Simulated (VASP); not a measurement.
```xyz
2
Lattice="0.0000 3.0354 3.0354 3.0354 0.0000 3.0354 3.0354 3.0354 0.0000" Properties=species:S:1:pos:R:3 pbc="T T T"
Cu     0.0000     3.0354     3.0354
I      1.5177     1.5177     1.5177
```

Method: PBE GGA, VASP's PBE PAW potentials (set 64) (plane waves; VASP). Numerical set-up: 480 eV cut-off, 10×10×10 Γ-centred mesh, Gaussian smearing of 0.050 eV, potentials Cu I.

Unless said otherwise, spin-orbit coupling is left out, though it shifts the bands of the heavy elements here.

Each row applies one change to this cell, which was relaxed at other settings and keeps the small stress of the first row; at a fixed cut-off the stress holds a Pulay part, so it need not integrate to ΔE exactly. Stress is in GPa, positive when the cell is compressed; gaps are those on the k-mesh, and 0.00 means metallic.

```tsv
change	ΔE (meV/atom)	σxx	σyy	σzz	largest shear component, with its sign (GPa)	gap (eV)
none	0.0	0.13	0.13	0.13	0.00	1.13
shear strain γ_xy = +0.5 % with the ions relaxed	0.0	0.13	0.13	0.13	-0.11	1.13
shear strain γ_xy = -0.5 % with the ions relaxed	0.0	0.13	0.13	0.13	0.11	1.13
shear strain γ_xy = +1.0 % with the ions relaxed	0.2	0.13	0.13	0.13	-0.22	1.13
shear strain γ_xy = -1.0 % with the ions relaxed	0.2	0.13	0.13	0.13	0.22	1.13
shear strain γ_xy = +1.5 % with the ions relaxed	0.4	0.13	0.13	0.13	-0.33	1.12
shear strain γ_xy = -1.5 % with the ions relaxed	0.4	0.13	0.13	0.13	0.33	1.12
shear strain γ_xy = +2.0 % with the ions relaxed	0.8	0.13	0.13	0.13	-0.44	1.12
shear strain γ_xy = -2.0 % with the ions relaxed	0.8	0.13	0.13	0.13	0.43	1.12
shear strain γ_xy = +2.5 % with the ions relaxed	1.2	0.11	0.11	0.11	-0.56	1.11
shear strain γ_xy = -2.5 % with the ions relaxed	1.2	0.11	0.11	0.11	0.56	1.11
shear strain γ_xy = +3.0 % with the ions relaxed	1.7	0.15	0.15	0.15	-0.65	1.11
shear strain γ_xy = -3.0 % with the ions relaxed	1.7	0.15	0.15	0.15	0.65	1.11
```

Failed runs are left out, and for metals the shear rows, which the mesh's noise covers.

The compound is CuI in the zinc blende structure.
